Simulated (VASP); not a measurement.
Level of theory: r2SCAN meta-GGA, VASP's PBE PAW potentials (set 64) (plane waves; VASP).

VASP input:

File POSCAR:
```
Zn
1
    2.6554031576    -0.0000000000     0.0000000000
   -1.3277015788     2.2996470151    -0.0000000000
    0.0000000000     0.0000000000     4.6715891923
Zn
2
Direct
  0.6666670000   0.3333330000   0.7500000000
  0.3333330000   0.6666670000   0.2500000000
```

### INCAR
```
! general
SYSTEM =Zn
PREC   =Accurate
ENCUT  =480   ! plane-wave cut-off (eV)
LREAL  =F
LASPH  =T   ! aspherical one-centre terms

! electronic loop
EDIFF  =1E-6   ! SCF stop (eV)
NELM   =100   ! most electronic steps
ALGO   =Normal   ! blocked Davidson
LMAXMIX=4   ! l cut-off of mixed one-centre charges
LMIXTAU=T

! smearing
ISMEAR =1   ! Methfessel-Paxton
SIGMA  =0.1

! functional
METAGGA=R2SCAN

! ions
IBRION =2   ! conjugate gradients
NSW    =60   ! most ionic steps
ISIF   =3   ! ions, shape and volume
EDIFFG =-0.01   ! ionic stop

! output
LWAVE  =F
LCHARG =F
```

**KPOINTS**
```
Automatic mesh
0
Gamma
14 14 7
0 0 0
```

POTCAR, in this order: Zn (PBE.64 set). Program: vasp_std.

Output of the run:

OSZICAR:
```
       N       E                     dE             d eps       ncg     rms          rms(c)
DAV:   1     0.751109728828E+02    0.75111E+02   -0.12651E+04  3144   0.236E+03
DAV:   2    -0.181051060206E+02   -0.93216E+02   -0.92073E+02  3176   0.299E+02
DAV:   3    -0.208049369003E+02   -0.26998E+01   -0.26967E+01  3728   0.636E+01
DAV:   4    -0.208128987863E+02   -0.79619E-02   -0.79617E-02  3728   0.351E+00
DAV:   5    -0.208129111221E+02   -0.12336E-04   -0.12335E-04  3704   0.112E-01    0.466E+00
DAV:   6    -0.182860404852E+02    0.25269E+01   -0.26587E+00  3120   0.363E+01    0.452E+00
DAV:   7    -0.177259961671E+02    0.56004E+00   -0.23006E-01  3568   0.957E+00    0.236E+00
DAV:   8    -0.177895694731E+02   -0.63573E-01   -0.93231E-02  3512   0.387E+00    0.354E-01
DAV:   9    -0.177941559594E+02   -0.45865E-02   -0.27137E-02  3208   0.191E+00    0.176E-01
DAV:  10    -0.177956989453E+02   -0.15430E-02   -0.12392E-02  3872   0.201E+00    0.980E-02
DAV:  11    -0.177966178017E+02   -0.91886E-03   -0.14066E-02  3224   0.855E-01    0.796E-02
DAV:  12    -0.177961136658E+02    0.50414E-03   -0.82298E-04  3352   0.305E-01    0.105E-01
DAV:  13    -0.177981743649E+02   -0.20607E-02   -0.81131E-04  3264   0.404E-01    0.200E-02
DAV:  14    -0.177987807369E+02   -0.60637E-03   -0.30636E-04  3320   0.172E-01    0.104E-02
DAV:  15    -0.177987901781E+02   -0.94413E-05   -0.26666E-05  3624   0.637E-02    0.108E-02
DAV:  16    -0.177987868077E+02    0.33704E-05   -0.10264E-06  2560   0.150E-02    0.325E-03
DAV:  17    -0.177987840048E+02    0.28029E-05   -0.25602E-06  2808   0.125E-02    0.490E-04
DAV:  18    -0.177987830581E+02    0.94667E-06   -0.68857E-08  1768   0.489E-03
   1 F= -.17798783E+02 E0= -.17798716E+02  d E =-.177988E+02
       N       E                     dE             d eps       ncg     rms          rms(c)
DAV:   1    -0.178002853282E+02   -0.15013E-02   -0.15915E-02  3088   0.264E+00    0.274E-01
DAV:   2    -0.177991014484E+02    0.11839E-02   -0.44023E-03  3160   0.161E+00    0.906E-02
DAV:   3    -0.177989253851E+02    0.17606E-03   -0.56394E-05  3280   0.122E-01    0.503E-02
DAV:   4    -0.177988548730E+02    0.70512E-04   -0.10864E-04  3800   0.125E-01    0.774E-03
DAV:   5    -0.177988612014E+02   -0.63284E-05   -0.15255E-05  3272   0.444E-02    0.232E-03
DAV:   6    -0.177988614399E+02   -0.23844E-06   -0.82652E-07  2624   0.806E-03
   2 F= -.17798861E+02 E0= -.17798795E+02  d E =-.783818E-04
       N       E                     dE             d eps       ncg     rms          rms(c)
DAV:   1    -0.177988792830E+02   -0.18082E-04   -0.20825E-04  3104   0.305E-01    0.321E-02
DAV:   2    -0.177988467376E+02    0.32545E-04   -0.58988E-05  3296   0.187E-01    0.107E-02
DAV:   3    -0.177988493501E+02   -0.26125E-05   -0.57293E-07  1760   0.122E-02    0.588E-03
DAV:   4    -0.177988512230E+02   -0.18729E-05   -0.12551E-06  2696   0.145E-02    0.109E-03
DAV:   5    -0.177988522037E+02   -0.98066E-06   -0.23443E-07  1608   0.691E-03
   3 F= -.17798852E+02 E0= -.17798785E+02  d E =-.691455E-04
```

OUTCAR:
```
------------------------ aborting loop because EDIFF is reached ----------------------------------------
  FORCE on cell =-STRESS in cart. coord.  units (eV):
  Direction    XX          YY          ZZ          XY          YZ          ZX
  --------------------------------------------------------------------------------------
  Total        0.0088696      0.0088696      0.0035791     -0.0000000     -0.0000000      0.0000000
  in kB        0.4990596      0.4990598      0.2013824     -0.0000000     -0.0000000      0.0000000
  external PRESSURE =       0.3998340 kB  Pullay stress =       0.0000000 kB
  volume of cell :       28.47
      direct lattice vectors                 reciprocal lattice vectors
     2.653843667  0.000000000  0.000000000     0.376811947  0.217552439  0.000000000
    -1.326921834  2.298296456  0.000000000     0.000000000  0.435104878  0.000000000
     0.000000000 -0.000000000  4.668541118     0.000000000  0.000000000  0.214199677
 POSITION                                       TOTAL-FORCE (eV/Angst)
 -----------------------------------------------------------------------------------
      1.32692      0.76610      3.50141        -0.000000      0.000000      0.000000
     -0.00000      1.53220      1.16714         0.000000     -0.000000      0.000000
 -----------------------------------------------------------------------------------
    total drift:                               -0.000062      0.000020      0.000004
  FREE ENERGIE OF THE ION-ELECTRON SYSTEM (eV)
  ---------------------------------------------------
  free  energy   TOTEN  =       -17.7988522037 eV

  energy  without entropy=      -17.7986512182  energy(sigma->0) =      -17.79878521

 reached required accuracy - stopping structural energy minimisation
```
(Selected blocks of OUTCAR.)

File CONTCAR:
```
Zn
   1.00000000000000
     2.6538436671762957    0.0000000000000000    0.0000000000000000
    -1.3269218335881479    2.2982964560302634    0.0000000000000000
     0.0000000000000000   -0.0000000000000000    4.6685411180742857
  Zn
     2
Direct
     0.6666669999999968    0.3333330000000032    0.7500000000000000
     0.3333330000000032    0.6666669999999968    0.2500000000000000
```

The compound is Zn in the hcp structure. This run relaxes it. Symmetry was kept, so distortions that lower it aren't found. The start is the result of an earlier pass.
